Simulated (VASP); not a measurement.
OSZICAR of a VASP run on MgZn35O36:

### OSZICAR
```
       N       E                     dE             d eps       ncg     rms          rms(c)
DAV:   1     0.105749538082E+05    0.10575E+05   -0.24571E+05   762   0.231E+03
DAV:   2     0.237858221167E+04   -0.81964E+04   -0.78344E+04   762   0.666E+02
DAV:   3    -0.353140894519E+02   -0.24139E+04   -0.22512E+04   791   0.284E+02
DAV:   4    -0.368686562964E+03   -0.33337E+03   -0.32559E+03   844   0.115E+02
DAV:   5    -0.380755222625E+03   -0.12069E+02   -0.11988E+02   836   0.217E+01    0.590E+01
RMM:   6    -0.323991809321E+03    0.56763E+02   -0.21571E+02   762   0.227E+01    0.448E+01
RMM:   7    -0.324972427150E+03   -0.98062E+00   -0.35379E+01   762   0.136E+01    0.177E+01
RMM:   8    -0.324611095685E+03    0.36133E+00   -0.54317E+00   762   0.444E+00    0.123E+01
RMM:   9    -0.324608346030E+03    0.27497E-02   -0.20577E+00   762   0.367E+00    0.184E+00
RMM:  10    -0.324578913807E+03    0.29432E-01   -0.48087E-01   788   0.109E+00    0.109E+00
RMM:  11    -0.324580009915E+03   -0.10961E-02   -0.17113E-01   770   0.623E-01    0.367E-01
RMM:  12    -0.324585002118E+03   -0.49922E-02   -0.30415E-02   784   0.310E-01    0.341E-01
RMM:  13    -0.324589123312E+03   -0.41212E-02   -0.10910E-02   767   0.195E-01    0.224E-01
RMM:  14    -0.324588102159E+03    0.10212E-02   -0.59699E-03   773   0.111E-01    0.106E-01
RMM:  15    -0.324588233084E+03   -0.13093E-03   -0.18334E-03   797   0.570E-02    0.511E-02
RMM:  16    -0.324588221600E+03    0.11485E-04   -0.21622E-04   677   0.239E-02    0.354E-02
RMM:  17    -0.324588226235E+03   -0.46355E-05   -0.80879E-05   615   0.170E-02
   1 F= -.32458823E+03 E0= -.32455858E+03  d E =-.324588E+03
       N       E                     dE             d eps       ncg     rms          rms(c)
DAV:   1    -0.324588198982E+03    0.22617E-04   -0.21173E+01   852   0.848E+00    0.959E-01
RMM:   2    -0.324645358135E+03   -0.57159E-01   -0.62034E-01   762   0.152E+00    0.646E-01
RMM:   3    -0.324649168096E+03   -0.38100E-02   -0.77562E-02   762   0.563E-01    0.330E-01
RMM:   4    -0.324648991825E+03    0.17627E-03   -0.10402E-02   799   0.213E-01    0.269E-01
RMM:   5    -0.324648513857E+03    0.47797E-03   -0.24264E-03   765   0.105E-01    0.139E-01
RMM:   6    -0.324648492363E+03    0.21494E-04   -0.12294E-03   762   0.563E-02    0.693E-02
RMM:   7    -0.324648494043E+03   -0.16800E-05   -0.22936E-04   734   0.262E-02    0.383E-02
RMM:   8    -0.324648484349E+03    0.96942E-05   -0.71040E-05   588   0.154E-02
   2 F= -.32464848E+03 E0= -.32461837E+03  d E =-.602581E-01
       N       E                     dE             d eps       ncg     rms          rms(c)
DAV:   1    -0.324646437632E+03    0.20564E-02   -0.25660E+00   828   0.295E+00    0.326E-01
RMM:   2    -0.324653138903E+03   -0.67013E-02   -0.72717E-02   762   0.529E-01    0.223E-01
RMM:   3    -0.324653539783E+03   -0.40088E-03   -0.89501E-03   762   0.194E-01    0.115E-01
RMM:   4    -0.324653506352E+03    0.33431E-04   -0.11043E-03   790   0.725E-02    0.928E-02
RMM:   5    -0.324653447608E+03    0.58744E-04   -0.27433E-04   759   0.365E-02    0.483E-02
RMM:   6    -0.324653444885E+03    0.27234E-05   -0.13672E-04   682   0.193E-02    0.239E-02
RMM:   7    -0.324653444826E+03    0.58513E-07   -0.20455E-05   488   0.884E-03
   3 F= -.32465344E+03 E0= -.32462314E+03  d E =-.652186E-01
       N       E                     dE             d eps       ncg     rms          rms(c)
DAV:   1    -0.324653397125E+03    0.47760E-04   -0.26615E-02   828   0.303E-01    0.326E-02
RMM:   2    -0.324653474741E+03   -0.77616E-04   -0.82773E-04   762   0.569E-02    0.236E-02
RMM:   3    -0.324653479318E+03   -0.45774E-05   -0.10185E-04   665   0.209E-02    0.139E-02
RMM:   4    -0.324653478626E+03    0.69191E-06   -0.13637E-05   453   0.857E-03
   4 F= -.32465348E+03 E0= -.32462316E+03  d E =-.652524E-01
       N       E                     dE             d eps       ncg     rms          rms(c)
DAV:   1    -0.324653696467E+03   -0.21715E-03   -0.22925E+00   804   0.291E+00    0.295E-01
RMM:   2    -0.324658639001E+03   -0.49425E-02   -0.54475E-02   762   0.483E-01    0.186E-01
RMM:   3    -0.324658937732E+03   -0.29873E-03   -0.67331E-03   762   0.176E-01    0.929E-02
RMM:   4    -0.324658915137E+03    0.22596E-04   -0.80606E-04   785   0.631E-02    0.656E-02
RMM:   5    -0.324658892436E+03    0.22701E-04   -0.21005E-04   751   0.322E-02    0.273E-02
RMM:   6    -0.324658896044E+03   -0.36080E-05   -0.65379E-05   611   0.149E-02
   5 F= -.32465890E+03 E0= -.32462829E+03  d E =-.541742E-02
       N       E                     dE             d eps       ncg     rms          rms(c)
DAV:   1    -0.324657480176E+03    0.14123E-02   -0.89219E-01   788   0.181E+00    0.189E-01
RMM:   2    -0.324659428590E+03   -0.19484E-02   -0.21468E-02   762   0.302E-01    0.119E-01
RMM:   3    -0.324659551881E+03   -0.12329E-03   -0.26525E-03   762   0.110E-01    0.581E-02
RMM:   4    -0.324659545620E+03    0.62609E-05   -0.31678E-04   761   0.390E-02    0.413E-02
RMM:   5    -0.324659538257E+03    0.73635E-05   -0.83755E-05   667   0.200E-02
   6 F= -.32465954E+03 E0= -.32462875E+03  d E =-.605963E-02
       N       E                     dE             d eps       ncg     rms          rms(c)
DAV:   1    -0.324659542161E+03    0.34588E-05   -0.14160E-02   842   0.230E-01    0.193E-02
RMM:   2    -0.324659573291E+03   -0.31130E-04   -0.34427E-04   762   0.391E-02    0.125E-02
RMM:   3    -0.324659574440E+03   -0.11489E-05   -0.40910E-05   520   0.142E-02    0.808E-03
RMM:   4    -0.324659574000E+03    0.43969E-06   -0.54338E-06   439   0.665E-03
   7 F= -.32465957E+03 E0= -.32462881E+03  d E =-.609537E-02
       N       E                     dE             d eps       ncg     rms          rms(c)
DAV:   1    -0.324660282132E+03   -0.70769E-03   -0.52148E-01   796   0.136E+00    0.104E-01
RMM:   2    -0.324660876184E+03   -0.59405E-03   -0.64600E-03   762   0.170E-01    0.703E-02
RMM:   3    -0.324660916772E+03   -0.40589E-04   -0.79049E-04   762   0.604E-02    0.365E-02
RMM:   4    -0.324660916035E+03    0.73700E-06   -0.95682E-05   723   0.232E-02
   8 F= -.32466092E+03 E0= -.32463009E+03  d E =-.134204E-02
       N       E                     dE             d eps       ncg     rms          rms(c)
DAV:   1    -0.324660837011E+03    0.79761E-04   -0.42428E-01   799   0.122E+00    0.100E-01
RMM:   2    -0.324661307067E+03   -0.47006E-03   -0.51370E-03   762   0.153E-01    0.704E-02
RMM:   3    -0.324661336409E+03   -0.29342E-04   -0.63235E-04   762   0.552E-02    0.377E-02
RMM:   4    -0.324661336850E+03   -0.44108E-06   -0.92292E-05   745   0.238E-02
   9 F= -.32466134E+03 E0= -.32463046E+03  d E =-.176285E-02
       N       E                     dE             d eps       ncg     rms          rms(c)
DAV:   1    -0.324661204546E+03    0.13186E-03   -0.40295E-01   804   0.120E+00    0.103E-01
RMM:   2    -0.324661930138E+03   -0.72559E-03   -0.79020E-03   762   0.176E-01    0.587E-02
RMM:   3    -0.324661972367E+03   -0.42229E-04   -0.96602E-04   762   0.654E-02    0.326E-02
RMM:   4    -0.324661970768E+03    0.15985E-05   -0.11437E-04   710   0.249E-02    0.244E-02
RMM:   5    -0.324661967133E+03    0.36351E-05   -0.31241E-05   512   0.130E-02
  10 F= -.32466197E+03 E0= -.32463116E+03  d E =-.630283E-03
```

Task: Which electronic solver shows in the log?

Result: It is blocked Davidson (ALGO = Normal, or the opening steps of other solvers) and then RMM-DIIS (ALGO = Fast or VeryFast). The INCAR had ALGO = Fast.

Task: Can the final energy be trusted as converged?

Result: Self-consistency was reached. It stopped with EDIFF = 1E-5, NELM = 100, NSW = 60 and EDIFFG = -0.03 after 10 ionic steps (PBE GGA, plane waves, VASP's PBE PAW potentials (set 64)).  The cell is charged, with a uniform compensating background. The supercell is sampled at Γ alone, which is coarse: total energies, pressure and levels can be off, energies of defects by several tenths of an eV.

The cell is a supercell with a defect, built from ZnO (wurtzite): Mg_Zn, charge +2. Mg and Zn have the same valence, so the two missing electrons leave holes in partly filled levels at the top of the valence band, not in a defect level: the energy isn't that of a true +2 state of the defect. The run is not spin-polarised, so no state with unpaired spins was tried.
